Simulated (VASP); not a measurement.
**LaSeI: relaxation of the atoms with PBE+D3(BJ)**

LaSeI, a slab with vacuum:

```
La Se I
1.0
     4.59809    0.00000    0.00000
    -2.29904    3.90398    0.00000
     0.00000    0.00000   32.00000
La Se I
1 1 1
Direct
  0.00000 0.00000 0.50857
  0.33333 0.66667 0.54796
  0.66667 0.33333 0.44347
```

The cell was built by a generator and needn't be a form met in nature.

The cell isn't the ideal one: strain along x +0.020, atoms relaxed.

```yaml
Program: VASP 6.6.1
Task: relaxation of the atoms
Functional: PBE
Dispersion: D3(BJ)
Potentials_or_basis: VASP PAW PBE potentials, release 64 (La, Se, I)
Cutoff: 520 eV
k_mesh: 6 × 6 × 1
Occupations: gaussian, width 0.02 eV
Spin: no spin polarisation
Dipole_correction: yes
Further_INCAR_settings: ALGO = Normal; EDIFF = 1e-06; IBRION = 2; EDIFFG = -0.01; NSW = 60
```

| Quantity | Value |
| --- | --- |
| Energy gained by relaxing | 1.6 meV/atom |
| Ionic steps | 8 |
| Largest force after relaxing | 0.009 eV/Å |
| Band gap on the k mesh | 3.09 eV, indirect (least direct gap 3.14 eV) |
| Dispersion energy per atom | -0.209 eV |

Forces on the atoms (eV/Å):
```
La   0.000  0.008  0.003
Se   0.000  0.000 -0.002
I    0.000 -0.009 -0.002
```

The path:
```
step  energy change (eV)  largest force (eV/Å)  pressure (GPa)
   1              0.0000                0.1743           -0.18
   2             -0.0019                0.1229           -0.16
   3             -0.0038                0.0722           -0.11
   4             -0.0038                0.0712           -0.11
   5             -0.0044                0.0360           -0.09
   6             -0.0046                0.0237           -0.08
   7             -0.0046                0.0262           -0.08
   8             -0.0047                0.0090           -0.08
```

Final structure:
```
La Se I
1.0
     4.59809    0.00000    0.00000
    -2.29904    3.90398    0.00000
     0.00000    0.00000   32.00000
La Se I
1 1 1
Direct
  0.99915 0.99830 0.50869
  0.33529 0.67059 0.54700
  0.66556 0.33111 0.44431
```

Levels at points of the mesh, in eV from the valence-band top:
| k point | band 9 | band 10 | band 11 | band 12 | band 13 | band 14 | band 15 | band 16 |
| --- | --- | --- | --- | --- | --- | --- | --- | --- |
| (0.00, 0.00, 0.00) | -1.29 | -0.24 | -0.17 | -0.12 | 3.37 | 3.44 | 3.49 | 3.55 |
| (0.50, 0.00, 0.00) | -1.16 | -0.62 | -0.20 | -0.04 | 3.12 | 3.43 | 3.44 | 3.53 |
| (0.00, 0.50, 0.00) | -1.23 | -0.60 | -0.25 | -0.05 | 3.15 | 3.42 | 3.45 | 3.53 |

Wall time 10 min on 1 thread of Intel(R) Xeon(R) Platinum 8488C (Sapphire Rapids), with other jobs on the host, peak memory 0.84 GiB.

Caveat: spin-orbit coupling is left out, which moves the levels of the heavy elements.
